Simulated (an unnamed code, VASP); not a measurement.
# Sc6SiO11: VASP beside the unnamed code, part 3 of 3

One calculation is typed for both programs; each brings its own data sets. How far apart do they land? Of the first pair: The structure shown is frame 53 of the unnamed code's trajectory.

VASP 6.6.1 and the unnamed code.

So far. Step 6 (VASP: single point, r2SCAN, pair 2): The run ends at a pressure of -1.05 GPa, with forces up to 3.1 eV/Å.

## Step 9: VASP: single point, r2SCAN, pair 3

Level of this step: r2SCAN; plane waves and PAW (Sc_sv, Si, O) (VASP).

The same cell, functional and mesh now go to VASP, with its own data sets.

INCAR

```
SYSTEM = Sc6SiO11
PREC = Accurate
ENCUT = 580
EDIFF = 1E-06
NELM = 120
ISMEAR = 0
SIGMA = 0.01
LREAL = Auto
ALGO = Normal
METAGGA = R2SCAN
LASPH = .TRUE.
NBANDS = 328
LORBIT = 11
LWAVE = .FALSE.
LCHARG = .FALSE.
ISIF = 2
GGA_COMPAT = .FALSE.
EFERMI = MIDGAP
LMIXTAU = .TRUE.
NCORE = 2
```

POSCAR

```
Sc6SiO11
1.0
    9.7480800000      0.0000000000      0.0000000000
    0.0000000000      9.7480800000      0.0000000000
    0.0000000000      0.0000000000      9.7480800000
Sc Si O
24 4 44
Direct
    0.6891510944      0.3896254442      0.1974337511
    0.4619063446      0.9741815824      0.9367896037
    0.6555649933      0.2601537944      0.9142313153
    0.4791917998      0.2629953796      0.4889578255
    0.0540106359      0.2897391076      0.1877703096
    0.2905700405      0.4082239785      0.9119334269
    0.1909299062      0.7612781184      0.4349779649
    0.8062613356      0.3343632797      0.5480156092
    0.1901707823      0.3914924785      0.5168812730
    0.7692181435      0.6976963669      0.6381564370
    0.2377801577      0.0218401983      0.6283288607
    0.4547459602      0.8861129576      0.3350403361
    0.5019655153      0.5829558231      0.6367407736
    0.9761614595      0.5574328483      0.3314088518
    0.8685094911      0.5382906172      0.9647027928
    0.0165673651      0.9466684722      0.2286809300
    0.5922294442      0.0130097414      0.6339915142
    0.3829266892      0.5089925401      0.2722792591
    0.5400242920      0.6322680979      0.9471608768
    0.6970808611      0.0714397092      0.2746489565
    0.2207921970      0.7018510312      0.0899766928
    0.3510640044      0.1805688915      0.1366320342
    0.1052309788      0.6135977546      0.7494706650
    0.0225480300      0.2428785976      0.8097081682
    0.9051833797      0.0043085408      0.5425376074
    0.0847243765      0.9069991219      0.8709920313
    0.6627561530      0.7048054591      0.3502330715
    0.7953976578      0.9023110192      0.9633076462
    0.1683408425      0.4500886328      0.2831942290
    0.9191861372      0.9205402500      0.8531115871
    0.7491629121      0.7370066721      0.9927083077
    0.1477213974      0.0604426718      0.8244700495
    0.8564660938      0.3320038408      0.8534501153
    0.6953574447      0.2045941355      0.1122477452
    0.1168845557      0.8900316780      0.0361199334
    0.1395967206      0.1075801594      0.2483976332
    0.8962482868      0.4428461810      0.1638066163
    0.3294392332      0.7203880149      0.2776649350
    0.3962934239      0.7772504945      0.9810444723
    0.4350908076      0.2300350428      0.9528748225
    0.3798491600      0.4594750966      0.4937895462
    0.6830370699      0.4945691870      0.6015440989
    0.9103125949      0.6227585330      0.7667561202
    0.7063749990      0.2861076232      0.3814802505
    0.9267773756      0.1489113754      0.6269850063
    0.4262275238      0.0076425306      0.7421153704
    0.8645189617      0.0431059244      0.3887842529
    0.0548518272      0.9243256108      0.5276526249
    0.0643921675      0.7502195304      0.2648829308
    0.1440078456      0.3953599068      0.7281741635
    0.6684495819      0.4668098744      0.9902052507
    0.1564308048      0.8014296149      0.7654430411
    0.5960968724      0.5760211242      0.2694889660
    0.5583458486      0.7421358873      0.4797149798
    0.7802151808      0.9208377445      0.6081300112
    0.4399122699      0.0143310272      0.1552203101
    0.9760280999      0.3858093081      0.4388864269
    0.6057705723      0.7111041354      0.7517582950
    0.1550766920      0.2748130914      0.0105559249
    0.3256230971      0.8877440481      0.5074230002
    0.0940287728      0.5836636548      0.9637692756
    0.4360038079      0.3112305192      0.2666986730
    0.5362081559      0.0557237938      0.4309566602
    0.1269583344      0.6002617951      0.5306275697
    0.2908675349      0.2060405741      0.5644188394
    0.6219276001      0.2180839714      0.6501075084
    0.6511538682      0.8462794725      0.2657241221
    0.8503315525      0.9689395245      0.1155304429
    0.8101697975      0.6501485421      0.4118144291
    0.3654873575      0.5382906172      0.0664233367
    0.4121221820      0.5241442417      0.8056663466
    0.6670134016      0.9895487111      0.9105998309
```

KPOINTS

```
Automatic mesh
0
Gamma
1 1 1
0 0 0
```

Potentials, in the order of the species: Sc_sv, Si and O (PBE family, release 64).

Started as:

```
$ mpirun -np 8 vasp_gam
```

The log of the run:

```text
[... set-up lines as in an earlier step ...]
 entering main loop
       N       E                     dE             d eps       ncg     rms          rms(c)
DAV:   1     0.144596777568E+05    0.14460E+05   -0.28804E+05   664   0.219E+03
DAV:   2     0.273043508511E+04   -0.11729E+05   -0.11446E+05   704   0.791E+02
DAV:   3    -0.500325413050E+03   -0.32308E+04   -0.30786E+04  1008   0.416E+02
DAV:   4    -0.109195577666E+04   -0.59163E+03   -0.58470E+03  1048   0.182E+02
[...]
DAV:  24    -0.822701156940E+03   -0.10102E-04   -0.35825E-06   568   0.759E-03    0.355E-03
DAV:  25    -0.822701159827E+03   -0.28874E-05   -0.35733E-06   616   0.647E-03    0.265E-03
DAV:  26    -0.822701160226E+03   -0.39944E-06   -0.70781E-07   448   0.415E-03
   1 F= -.82270116E+03 E0= -.82270116E+03  d E =0.000000E+00
```

OUTCAR, selected parts (step 9):

```text
  Total       -8.5147487    -14.5071912    -20.3937089     -4.2887947     -0.9290140     -2.6132411
  in kB      -14.7273689    -25.0920799    -35.2735804     -7.4180300     -1.6068509     -4.5199415
  external PRESSURE =     -25.0310098 kB  Pullay stress =       0.0000000 kB

 POSITION                                       TOTAL-FORCE (eV/Angst)
 -----------------------------------------------------------------------------------
      6.71790      3.79810      1.92460        -0.240046      0.278170      1.083242
      4.50270      9.49640      9.13190        -0.806051     -1.090822      0.517580
      6.39050      2.53600      8.91200        -0.064315      0.289599     -0.384236
      4.67120      2.56370      4.76640         0.751113     -0.080580     -0.564922
      0.52650      2.82440      1.83040         0.874546      0.747139      0.708945
      2.83250      3.97940      8.88960        -0.080942     -0.652530      0.942812
      1.86120      7.42100      4.24020        -0.916709      0.563136      0.266695
      7.85950      3.25940      5.34210        -0.660315     -0.789807      0.794385
      1.85380      3.81630      5.03860        -1.660468     -0.309161     -0.172715
      7.49840      6.80120      6.22080         0.548181     -0.481644     -0.052126
      2.31790      0.21290      6.12500         0.314691     -0.298772      0.826708
      4.43290      8.63790      3.26600        -0.981736      0.274765      0.224251
      4.89320      5.68270      6.20700        -0.261322     -0.463605     -1.794107
      9.51570      5.43390      3.23060         1.094629     -0.146605     -0.044890
[...]
-----------------------------------------------------------------------------------
    total drift:                               -0.007973      0.001808     -0.006860

  FREE ENERGIE OF THE ION-ELECTRON SYSTEM (eV)
  ---------------------------------------------------
  free  energy   TOTEN  =      -822.7011602263 eV

  energy  without entropy=     -822.7011602263  energy(sigma->0) =     -822.70116023

[... 2 parts as in an earlier step ...]

[... 1 further part left out ...]
[key lines of the parts left out:]
E-fermi :   3.8230
```

The run ends at a pressure of -2.50 GPa, with forces up to 3.5 eV/Å.

## Step 10: Differences

Forces on 8 of the 72 atoms, those with the largest forces and the largest differences (eV/Å; atoms numbered as in POSCAR):

```csv
atom,"unnamed code x, y, z","VASP x, y, z"
Sc13,"-0.124, -0.468, -1.648","-0.261, -0.464, -1.794"
Sc22,"-1.880, 1.395, 0.339","-2.073, 1.485, 0.339"
Sc24,"1.663, -0.959, -0.446","1.771, -1.067, -0.449"
Si25,"2.352, 0.837, 0.581","2.364, 0.823, 0.597"
Si26,"1.142, 1.950, 0.884","1.145, 1.981, 0.874"
Si28,"0.241, -1.940, 2.876","0.243, -1.932, 2.879"
O47,"-0.014, -0.149, -2.115","0.050, -0.150, -2.095"
O58,"-0.014, 0.491, 0.750","-0.044, 0.617, 0.883"
```

The forces differ by 55 meV/Å r.m.s., which is 7.4 % of the r.m.s. force of 0.750 eV/Å (both taken over all components).

## Step 11: Summary of results

```
r.m.s. force difference (single point, r2SCAN, pair 1) : 7.2 % of the r.m.s. force
r.m.s. force difference (single point, r2SCAN, pair 2) : 7.3 % of the r.m.s. force
r.m.s. force difference (single point, r2SCAN, pair 3) : 7.4 % of the r.m.s. force
```

What this shows: The r.m.s. force difference is 7.4 % of the r.m.s. force (single point, r2SCAN, pair 3), beyond the 3 % picked in this series as the mark of a large difference. What causes the difference of the single point, r2SCAN, pair 1 pair stays open here. What causes the difference of the single point, r2SCAN, pair 2 pair stays open here. What causes the difference of the single point, r2SCAN, pair 3 pair stays open here. How closely two codes agree says nothing of how well the functional describes the real material.

[Lines on the potential files, build, host, timing and source positions are cut from VASP's logs without a mark.]

[Logs are printed without paths, hosts, clocks, repeated set-up lines and the standing remarks that a program may print on its own settings, such as how far it seeks lower states.]

[Hosts, paths, dates, database ids (printed as entryN), source tags and the programs' standing remarks are cut or masked in the printed files.]

[VASP runs that did not converge can be left out without a line of their own.]
